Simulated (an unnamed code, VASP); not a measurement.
# ZnInGaO4: VASP beside the unnamed code

Aim: how closely do two programs agree when they are given the same cell, functional and k mesh? Of the first pair: The structure shown is frame 165 of the unnamed code's trajectory.

Calculated with the unnamed code; plane waves, with VASP 6.6.1 beside it; PBE.

## Step 1: Starting point

The cell holds 28 atoms: 4 In, 4 Ga, 4 Zn and 16 O. Cell: a = 7.111 Å, b = 7.111 Å, c = 7.111 Å, α = 90.0°, β = 90.0°, γ = 90.0°. Kind glass; density_g_cm3 5.8; melt_temperature_k 3000; route random start, relaxed, short melt, two cooling runs, relaxed.

## Step 2: unnamed code: dynamics, PBE

The unnamed code runs on its PAW soft_1 files.

One frame of this run of dynamics is then solved in both programs, so the motion causes no difference.

Contents of input.yaml:

```yaml
crystal:
  lattice:
    - [7.1105308875, 0.0, 0.0]
    - [0.0, 7.1105308875, 0.0]
    - [0.0, 0.0, 7.1105308875]
  atoms:
    - { symbol: In, position: [0.12324818, 1.04126473, 0.26096364] }
    - { symbol: In, position: [0.73426768, 0.86578922, 0.4093278] }
    - { symbol: In, position: [0.57779216, 0.25473386, 0.14009882] }
    - { symbol: In, position: [0.19299979, 0.21910291, 0.79592805] }
    - { symbol: Ga, position: [0.44049721, 0.21205477, 0.53858679] }
    - { symbol: Ga, position: [0.57495988, 0.57443053, 0.81094634] }
    - { symbol: Ga, position: [0.05192538, 0.56775704, 0.20427518] }
    - { symbol: Ga, position: [0.40871927, 0.65793329, 0.32243176] }
    - { symbol: Zn, position: [0.85474771, 0.25149247, 0.5347131] }
    - { symbol: Zn, position: [0.23398562, 0.75226183, -0.043237] }
    - { symbol: Zn, position: [0.99420087, 0.65934908, 0.6480571] }
    - { symbol: Zn, position: [0.68787972, 0.94715375, 0.86829818] }
    - { symbol: O, position: [0.88706344, 0.60140446, 0.39309203] }
    - { symbol: O, position: [0.00131678, 0.98752542, 0.51335857] }
    - { symbol: O, position: [1.05299901, 0.32316181, 0.14149576] }
    - { symbol: O, position: [0.65065156, 0.07757789, 0.62019448] }
    - { symbol: O, position: [0.21237373, 0.01555327, -0.01022216] }
    - { symbol: O, position: [0.73696523, 0.7363498, 0.69539955] }
    - { symbol: O, position: [0.99073474, 0.39526388, 0.70717083] }
    - { symbol: O, position: [0.61798142, 0.32792165, 0.86940794] }
    - { symbol: O, position: [0.37921908, 0.61886561, 0.61845804] }
    - { symbol: O, position: [0.42049603, 0.06167922, 0.31589976] }
    - { symbol: O, position: [0.50504752, 0.41497366, 0.37193032] }
    - { symbol: O, position: [0.83605319, 0.19329541, 0.26052021] }
    - { symbol: O, position: [0.92665416, 0.70688379, 0.00837729] }
    - { symbol: O, position: [0.49746061, 0.71393192, 1.0185262] }
    - { symbol: O, position: [0.84749692, 0.88335444, 0.091784] }
    - { symbol: O, position: [0.24580542, 0.7615399, 0.68314646] }
kpoints:
  mp_grid: { grid: [1, 1, 1] }
scf:
  occupations: { method: fermi_dirac, width: 0.1 }
  n_extra_bands: 20
hamiltonian:
  xc: pbe
  pseudopotentials: { kind: paw, paw: { folder: soft_1 } }
output:
  forces: true
basis:
  ecutwfc: 320
md:
  timestep: 1.5
  n_steps: 495
  ensemble: nvt_langevin
  temperature: 3000
  seed: 0
```

Launch:

```bash
dft run input.yaml --threads 8 --pin off --max-ram 23552MiB --backend cpu --events-out ev --progress --plain --runs-dir out
```

Numbers of over 12 decimals in the logs are rounded to 6 here.

Output:

```text
Warning: md: disabling space-group detection — thermal motion breaks the input geometry's symmetry, so no spatial operation reduces the k-mesh or symmetrises the density; time reversal is kept, so that k and −k are solved as one point where they differ and the mesh holds both, and exact exchange and, on two spinor components, a DFT+U term hold to it where the run has them: on two components no moment then forms, and  [...]
Warning: basis.ecutwfc = 320 eV is below the records' recommended 420 eV, and the density's cutoff is lower with it unless basis.ecutrho_ratio is high enough to keep the records' density cutoff: compare with a run at a higher cutoff
scf.n_extra_bands = 20 over 124 filled bands (N_el = 248.0): the run solves 144 bands
Engine: dft, aarch64-unknown-linux-gnu
Pseudopotentials: kind: paw
Pseudopotential: In, paw, valence charge 13, recommended cutoff 420 eV (normal), soft_1/In.paw
Pseudopotential: Ga, paw, valence charge 13, recommended cutoff 420 eV (normal), soft_1/Ga.paw
Pseudopotential: Zn, paw, valence charge 12, recommended cutoff 420 eV (normal), soft_1/Zn.paw
Pseudopotential: O, paw, valence charge 6, recommended cutoff 420 eV (normal), soft_1/O.paw
Functional definition: PBE
  parameter kappa = 0.804
  parameter beta = 0.066725
  exchange = pbe_x(kappa = kappa, mu = beta*pi^2/3)
  correlation = pbe_c(beta = beta)
Crystal: 28 atoms, lattice volume = 359.506 Å³
Basis set: ecut = 320 eV, 4697 PW (Γ), exchange–correlation on 90×90×90 points (8 copies of the dense FFT grid, shifted against one another)
Bands: 144, of which v1, the nominal top of the filled ones, is band 124 counted from 1 (123 counted from 0)
Symmetry: 1 space group operations
k-points: 1
Non-local potential: In, projectors of the file, l = 0: 2, l = 1: 2, l = 2: 2, l = 3: 1
Non-local potential: Ga, projectors of the file, l = 0: 2, l = 1: 2, l = 2: 3, l = 3: 1
Non-local potential: Zn, projectors of the file, l = 0: 2, l = 1: 2, l = 2: 3, l = 3: 1
Non-local potential: O, projectors of the file, l = 0: 2, l = 1: 2, l = 2: 1
PAW form: soft (Blöchl's): semilocal exchange-correlation on the pseudo side does not see the compensation charge
PAW one-centre angular grid: In, 590 points (default); XC on 64 Gauss nodes
PAW one-centre angular grid: Ga, 590 points (default); XC on 64 Gauss nodes
PAW one-centre angular grid: Zn, 590 points (default); XC on 64 Gauss nodes
PAW one-centre angular grid: O, 110 points (default); XC on 64 Gauss nodes
Initial density: superposition of atomic densities (chi_scale 0.1, normalization cell, long waves kept (reshape's long-wave potential 0.37 eV rms))
Initial wavefunctions: pseudopotential atomic-orbital guess
Functional: x = pbe(κ = 0.804, μ = 0.219515), c = pbe(β = 0.066725)
SCF iter   1: F=—  HF=-59874.969889 eV  |F-HF|=—  |Δ(HF+E_count)|=         —  Δρ=1.18e-1  dr2=5.73e1  ethr=3.10e-3  ⟨swp⟩=5.0  Hψ=486  notcnv=0  defer=5
preconditioner: auto → LDOS  [insulator: Δε(μ)=0.256 eV  Ē_g=14.614 eV  σ=0.100 eV  W_gap=0.57  n_scr=92 (ndim 8)  ℏωp=30.8 eV  f_vac=0.012  D(μ)=7.03/eV (n_scr^D=32)  ε∞_Penn≈5.5  β→1.0]
SCF iter   2: F=—  HF=-59870.977312 eV  |F-HF|=—  |Δ(HF+E_count)|=    3.99e0  Δρ=1.37e-1  dr2=4.65e1  ethr=3.10e-3  ⟨swp⟩=4.0  Hψ=370  notcnv=0  defer=8
SCF iter   3: F=—  HF=-59863.548738 eV  |F-HF|=—  |Δ(HF+E_count)|=    7.43e0  Δρ=3.92e-2  dr2=4.76e0  ethr=3.10e-3  ⟨swp⟩=3.0  Hψ=378  notcnv=0  defer=8
SCF iter   4: F=—  HF=-59863.583078 eV  |F-HF|=—  |Δ(HF+E_count)|=   3.43e-2  Δρ=3.40e-2  dr2=4.60e0  ethr=1.92e-3  ⟨swp⟩=3.0  Hψ=310  notcnv=0  defer=9
SCF iter   5: F=—  HF=-59862.678124 eV  |F-HF|=—  |Δ(HF+E_count)|=   9.05e-1  Δρ=8.60e-3  dr2=1.78e-1  ethr=1.86e-3  ⟨swp⟩=3.0  Hψ=275  notcnv=0  defer=9
SCF iter   6: F=—  HF=-59862.666494 eV  |F-HF|=—  |Δ(HF+E_count)|=   1.16e-2  Δρ=3.83e-3  dr2=3.46e-2  ethr=7.19e-5  ⟨swp⟩=3.0  Hψ=289  notcnv=0  defer=8
SCF iter   7: F=—  HF=-59862.669320 eV  |F-HF|=—  |Δ(HF+E_count)|=   2.83e-3  Δρ=1.63e-3  dr2=7.10e-3  ethr=1.40e-5  ⟨swp⟩=2.0  Hψ=203  notcnv=0  defer=8
SCF iter   8: F=—  HF=-59862.670931 eV  |F-HF|=—  |Δ(HF+E_count)|=   1.61e-3  Δρ=9.46e-4  dr2=2.69e-3  ethr=2.86e-6  ⟨swp⟩=2.0  Hψ=248  notcnv=0  defer=8
SCF iter   9: F=—  HF=-59862.671265 eV  |F-HF|=—  |Δ(HF+E_count)|=   3.34e-4  Δρ=4.23e-4  dr2=6.36e-4  ethr=1.08e-6  ⟨swp⟩=2.0  Hψ=248  notcnv=0  defer=8
SCF iter  10: F=—  HF=-59862.671328 eV  |F-HF|=—  |Δ(HF+E_count)|=   6.37e-5  Δρ=2.02e-4  dr2=1.30e-4  ethr=2.56e-7  ⟨swp⟩=2.0  Hψ=180  notcnv=0  defer=8
[...]
SCF iter  10: F=—  HF=-59860.301375 eV  |F-HF|=—  |Δ(HF+E_count)|=   4.70e-9  Δρ=9.27e-6  dr2=2.42e-7  ethr=4.85e-10  ⟨swp⟩=3.0  Hψ=269  notcnv=0
SCF iter  11: F=—  HF=-59860.301375 eV  |F-HF|=—  |Δ(HF+E_count)|=   1.43e-8  Δρ=4.82e-6  dr2=6.27e-8  ethr=9.77e-11  ⟨swp⟩=2.0  Hψ=181  notcnv=0
SCF iter  12: F=-59860.301375 eV  HF=-59860.301375 eV  |F-HF|=1.24e-8  |Δ(HF+E_count)|=   2.81e-9  Δρ=2.40e-6  dr2=1.74e-8  ethr=1.13e-11  ⟨swp⟩=4.0  Hψ=446  notcnv=0
SCF 61 converged in 12 iterations: F = -59860.301375 eV  dr2 = 1.74e-8
md step    60: t =    90.00 fs  T =  2479.0 K  F+E_penalty+E_count = -59860.30137478 eV  E_kin = 8.972095 eV  (12 SCF iters)
[...]
md step    61: t =    91.50 fs  T =  2515.4 K  F+E_penalty+E_count = -59860.36613130 eV  E_kin = 9.103834 eV  (9 SCF iters)
[...]
md step    62: t =    93.00 fs  T =  2572.0 K  F+E_penalty+E_count = -59860.39409180 eV  E_kin = 9.308771 eV  (9 SCF iters)
[...]
md step    63: t =    94.50 fs  T =  2649.0 K  F+E_penalty+E_count = -59860.35417892 eV  E_kin = 9.587545 eV  (8 SCF iters)
[...]
md step    64: t =    96.00 fs  T =  2651.3 K  F+E_penalty+E_count = -59860.23742355 eV  E_kin = 9.595757 eV  (9 SCF iters)
[...]
md step    65: t =    97.50 fs  T =  2610.2 K  F+E_penalty+E_count = -59860.06076950 eV  E_kin = 9.447007 eV  (8 SCF iters)
SCF iter   1: F=—  HF=-59859.896974 eV  |F-HF|=—  |Δ(HF+E_count)|=         —  Δρ=1.24e-3  dr2=3.54e-3  ethr=6.46e-6  ⟨swp⟩=4.0  Hψ=408  notcnv=0  defer=10
preconditioner: auto → LDOS  [insulator: Δε(μ)=0.542 eV  Ē_g=13.536 eV  σ=0.100 eV  W_gap=0.88  n_scr=92 (ndim 8)  ℏωp=30.8 eV  f_vac=0.052  D(μ)=2.37/eV (n_scr^D=6)  ε∞_Penn≈6.2  β→1.0]
SCF iter   2: F=—  HF=-59859.896826 eV  |F-HF|=—  |Δ(HF+E_count)|=   1.48e-4  Δρ=5.78e-4  dr2=1.14e-3  ethr=1.43e-6  ⟨swp⟩=2.0  Hψ=290  notcnv=0  defer=10
SCF iter   3: F=—  HF=-59859.896691 eV  |F-HF|=—  |Δ(HF+E_count)|=   1.34e-4  Δρ=3.78e-4  dr2=4.77e-4  ethr=4.59e-7  ⟨swp⟩=2.0  Hψ=256  notcnv=0  defer=10
SCF iter   4: F=—  HF=-59859.896595 eV  |F-H
```

Wall time 6 min (8 threads of Arm Neoverse V2, shared host); peak memory 0.54 GiB.

[end of part 1 of 3]

[Lines on the potential files, build, host, timing and source positions are cut from VASP's logs without a mark.]

[Logs are printed without paths, hosts, clocks, repeated set-up lines and the standing remarks that a program may print on its own settings, such as how far it seeks lower states.]

[Hosts, paths, dates, database ids (printed as entryN), source tags and the programs' standing remarks are cut or masked in the printed files.]

[VASP runs that did not converge can be left out without a line of their own.]
